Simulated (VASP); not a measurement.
Computed with PBEsol GGA, VASP's PBE PAW potentials (set 64) (plane waves; VASP 6.6.1).

VASP input:

File POSCAR:
```
ZnS
1.0
  1.8277776590  -3.1658037191   0.0000000000
  1.8277776590   3.1658037191   0.0000000000
  0.0000000000   0.0000000000   6.0120863457
Zn S
2 2
Cartesian
  1.8277776590  -1.0552700169   3.0107113288
  1.8277776590   1.0552700169   0.0046681560
  1.8277776590  -1.0552700169   5.2559073965
  1.8277776590   1.0552700169   2.2498642237
```

### KPOINTS
```
Automatic mesh
0
Gamma
7 7 4
0 0 0
```

**INCAR**
```
! general
SYSTEM  = ZnS
PREC    = Accurate
ENCUT   = 500   ! plane-wave cut-off (eV)
LREAL   = .FALSE.
LASPH   = .TRUE.

! electronic loop
EDIFF   = 1E-6   ! SCF stop (eV)
NELM    = 100   ! most electronic steps
ALGO    = Normal   ! blocked Davidson
LMAXMIX = 4

! smearing
ISMEAR  = 0   ! Gaussian
SIGMA   = 0.05   ! width (eV)

! functional
GGA     = PS

! ions
IBRION  = 2   ! conjugate gradients
NSW     = 40
ISIF    = 3   ! ions, shape and volume
EDIFFG  = -0.02   ! ionic stop
PSTRESS = 200   ! kbar

! output
LWAVE   = .FALSE.
LCHARG  = .FALSE.
```

POTCAR, in this order: Zn S (PBE.64 set). Program: vasp_std.

What VASP printed:

### OSZICAR
```
       N       E                     dE             d eps       ncg     rms          rms(c)
DAV:   1     0.235411703124E+03    0.23541E+03   -0.17264E+04  1056   0.198E+03
DAV:   2     0.549839385407E+01   -0.22991E+03   -0.22445E+03  1086   0.382E+02
DAV:   3    -0.153472900382E+02   -0.20846E+02   -0.20775E+02  1266   0.119E+02
DAV:   4    -0.158115831144E+02   -0.46429E+00   -0.46381E+00  1272   0.184E+01
DAV:   5    -0.158203850869E+02   -0.88020E-02   -0.88012E-02  1260   0.247E+00    0.126E+01
DAV:   6    -0.149392615859E+02    0.88112E+00   -0.24071E+00  1366   0.516E+01    0.934E+00
DAV:   7    -0.149790235651E+02   -0.39762E-01   -0.23824E+00  1110   0.945E+00    0.367E+00
DAV:   8    -0.149516538577E+02    0.27370E-01   -0.86912E-02  1464   0.403E+00    0.122E+00
DAV:   9    -0.149484965503E+02    0.31573E-02   -0.40906E-02  1446   0.276E+00    0.310E-01
DAV:  10    -0.149485152329E+02   -0.18683E-04   -0.12395E-03  1260   0.549E-01    0.235E-01
DAV:  11    -0.149485945633E+02   -0.79330E-04   -0.26186E-04  1642   0.248E-01    0.580E-02
DAV:  12    -0.149486072628E+02   -0.12700E-04   -0.72576E-05  1216   0.609E-02    0.281E-02
DAV:  13    -0.149486089566E+02   -0.16938E-05   -0.52623E-06  1308   0.216E-02    0.139E-02
DAV:  14    -0.149486096498E+02   -0.69316E-06   -0.90350E-07   830   0.885E-03
   1 F= -.62633668E+01 E0= -.62633668E+01  d E =-.626337E+01
       N       E                     dE             d eps       ncg     rms          rms(c)
DAV:   1    -0.249641530674E+02   -0.10016E+02   -0.12944E+02  1242   0.216E+02    0.284E+01
DAV:   2    -0.154363200680E+02    0.95278E+01   -0.73437E+01  1134   0.221E+02    0.112E+01
DAV:   3    -0.137575888171E+02    0.16787E+01   -0.87716E+00  1302   0.660E+01    0.451E+00
DAV:   4    -0.136323754478E+02    0.12521E+00   -0.25668E+00  1246   0.103E+01    0.437E+00
DAV:   5    -0.136064994481E+02    0.25876E-01   -0.42774E-02  1462   0.515E+00    0.397E+00
DAV:   6    -0.135623328386E+02    0.44167E-01   -0.19308E-01  1752   0.118E+01    0.260E+00
DAV:   7    -0.135546047067E+02    0.77281E-02   -0.88324E-02  1092   0.226E+00    0.122E+00
DAV:   8    -0.135551775999E+02   -0.57289E-03   -0.16870E-03  1224   0.381E-01    0.121E+00
DAV:   9    -0.135547458714E+02    0.43173E-03   -0.69760E-05  1238   0.619E-02    0.113E+00
DAV:  10    -0.135524836516E+02    0.22622E-02   -0.27187E-03  1138   0.296E-01    0.578E-01
DAV:  11    -0.135517183735E+02    0.76528E-03   -0.11773E-02  1518   0.104E+00    0.670E-01
DAV:  12    -0.135516651992E+02    0.53174E-04   -0.15982E-03  1110   0.310E-01    0.648E-01
DAV:  13    -0.135516602831E+02    0.49161E-05   -0.51421E-05  1348   0.202E-01    0.641E-01
DAV:  14    -0.135511850445E+02    0.47524E-03   -0.10581E-03  1110   0.211E-01    0.240E-01
DAV:  15    -0.135512101882E+02   -0.25144E-04   -0.50493E-05  1188   0.619E-02    0.249E-01
DAV:  16    -0.135512076402E+02    0.25480E-05   -0.62665E-07   898   0.146E-02    0.227E-01
DAV:  17    -0.135511779456E+02    0.29695E-04   -0.34707E-05  1408   0.725E-02    0.134E-01
DAV:  18    -0.135511707523E+02    0.71934E-05   -0.74282E-06  1212   0.184E-02    0.912E-02
DAV:  19    -0.135511669660E+02    0.37862E-05   -0.36596E-06   788   0.341E-02    0.578E-02
DAV:  20    -0.135511652595E+02    0.17065E-05   -0.44538E-06  1016   0.171E-02    0.269E-02
DAV:  21    -0.135511650380E+02    0.22154E-06   -0.37969E-07   552   0.109E-02
   2 F= -.61503376E+01 E0= -.61503376E+01  d E =0.113029E+00
       N       E                     dE             d eps       ncg     rms          rms(c)
DAV:   1    -0.174046462814E+02   -0.38535E+01   -0.42777E+01  1218   0.149E+02    0.125E+01
DAV:   2    -0.149468865394E+02    0.24578E+01   -0.84860E+00  1206   0.699E+01    0.549E+00
DAV:   3    -0.146298111056E+02    0.31708E+00   -0.52465E-01  1332   0.882E+00    0.295E+00
DAV:   4    -0.145242369605E+02    0.10557E+00   -0.12166E-01  1104   0.290E+00    0.715E-01
DAV:   5    -0.145191464868E+02    0.50905E-02   -0.10529E-02  1592   0.334E+00    0.428E-01
DAV:   6    -0.145192996505E+02   -0.15316E-03   -0.10144E-02  1208   0.115E+00    0.146E-01
DAV:   7    -0.145190341846E+02    0.26547E-03   -0.65538E-04  1456   0.351E-01    0.738E-02
DAV:   8    -0.145190189223E+02    0.15262E-04   -0.12820E-04  1272   0.294E-01    0.218E-02
DAV:   9    -0.145190241216E+02   -0.51993E-05   -0.68310E-05  1252   0.633E-02    0.898E-03
DAV:  10    -0.145190243957E+02   -0.27415E-06   -0.32876E-06  1028   0.179E-02
   3 F= -.64195609E+01 E0= -.64195609E+01  d E =-.156194E+00
       N       E                     dE             d eps       ncg     rms          rms(c)
DAV:   1    -0.145084184546E+02    0.10606E-01   -0.10612E-02  1242   0.218E+00    0.208E-01
DAV:   2    -0.145077371869E+02    0.68127E-03   -0.28661E-03  1200   0.157E+00    0.848E-02
DAV:   3    -0.145076605535E+02    0.76633E-04   -0.90932E-05  1214   0.103E-01    0.415E-02
DAV:   4    -0.145076381226E+02    0.22431E-04   -0.23923E-05  1308   0.360E-02    0.225E-02
DAV:   5    -0.145076355886E+02    0.25340E-05   -0.10070E-06   696   0.347E-02    0.793E-03
DAV:   6    -0.145076357085E+02   -0.11981E-06   -0.35067E-06   918   0.166E-02
   4 F= -.64196109E+01 E0= -.64196109E+01  d E =-.156244E+00
       N       E                     dE             d eps       ncg     rms          rms(c)
DAV:   1    -0.145080219486E+02   -0.38636E-03   -0.48176E-02  1062   0.161E+00    0.150E-01
DAV:   2    -0.145076595505E+02    0.36240E-03   -0.13833E-03  1484   0.518E-01    0.907E-02
DAV:   3    -0.145074787388E+02    0.18081E-03   -0.26572E-04  1238   0.199E-01    0.263E-02
DAV:   4    -0.145074740420E+02    0.46968E-05   -0.82004E-05  1176   0.806E-02    0.164E-02
DAV:   5    -0.145074740202E+02    0.21768E-07   -0.64893E-06  1152   0.284E-02
   5 F= -.64200518E+01 E0= -.64200518E+01  d E =-.440948E-03
       N       E                     dE             d eps       ncg     rms          rms(c)
DAV:   1    -0.145112330958E+02   -0.37591E-02   -0.43374E-01  1062   0.483E+00    0.450E-01
DAV:   2    -0.145079659331E+02    0.32672E-02   -0.12347E-02  1478   0.155E+00    0.272E-01
DAV:   3    -0.145063564247E+02    0.16095E-02   -0.23985E-03  1232   0.591E-01    0.801E-02
DAV:   4    -0.145063122252E+02    0.44199E-04   -0.73537E-04  1152   0.241E-01    0.501E-02
DAV:   5    -0.145063116523E+02    0.57297E-06   -0.60218E-05  1218   0.878E-02    0.298E-02
DAV:   6    -0.145063105062E+02    0.11461E-05   -0.84779E-06  1360   0.657E-02    0.732E-03
DAV:   7    -0.145063101924E+02    0.31376E-06   -0.20373E-06   576   0.313E-02
   6 F= -.64207991E+01 E0= -.64207991E+01  d E =-.118819E-02
```

### OUTCAR
```
------------------------ aborting loop because EDIFF is reached ----------------------------------------
  FORCE on cell =-STRESS in cart. coord.  units (eV):
  Direction    XX          YY          ZZ          XY          YZ          ZX
  --------------------------------------------------------------------------------------
  Total        8.0712204      8.0712200      8.1314066      0.0000000      0.0000000      0.0000000
  in kB      199.6465108    199.6464993    201.1352519      0.0000000      0.0000000      0.0000000
  external PRESSURE =       0.1427540 kB  Pullay stress =     200.0000000 kB
  volume of cell :       64.77
      direct lattice vectors                 reciprocal lattice vectors
     1.780250663 -3.083484509 -0.000000000     0.280859325 -0.162154212  0.000000000
     1.780250663  3.083484509  0.000000000     0.280859325  0.162154212 -0.000000000
     0.000000000  0.000000000  5.899770848     0.000000000 -0.000000000  0.169498109
  FREE ENERGIE OF THE ION-ELECTRON SYSTEM (eV)
  ---------------------------------------------------
  free  energy   TOTEN  =       -14.5063101924 eV

  energy  without entropy=      -14.5063101924  energy(sigma->0) =      -14.50631019
  enthalpy is  TOTEN    =        -6.4207990559 eV   P V=        8.0855111365

 reached required accuracy - stopping structural energy minimisation
```
(Selected blocks of OUTCAR.)

CONTCAR:
```
ZnS
   1.00000000000000
     1.7802506627176717   -3.0834845093745500   -0.0000000000000000
     1.7802506627176717    3.0834845093745500    0.0000000000000000
     0.0000000000000000    0.0000000000000000    5.8997708477828681
  Zn              S
     2     2
Direct
     0.6666669999999968    0.3333330000000032    0.5020365071457503
     0.3333330000000032    0.6666669999999968    0.0020365071457503
     0.6666669999999968    0.3333330000000032    0.8729634928542497
     0.3333330000000032    0.6666669999999968    0.3729634928542498
```

Energy and stress use the plane-wave basis of the starting cell.

The compound is ZnS in the wurtzite structure, the high-temperature form. This run relaxes it under an external pressure of 20 GPa, where the stable form is rock salt, so the wurtzite cell found here is metastable. Symmetry was kept, so distortions that lower it aren't found.
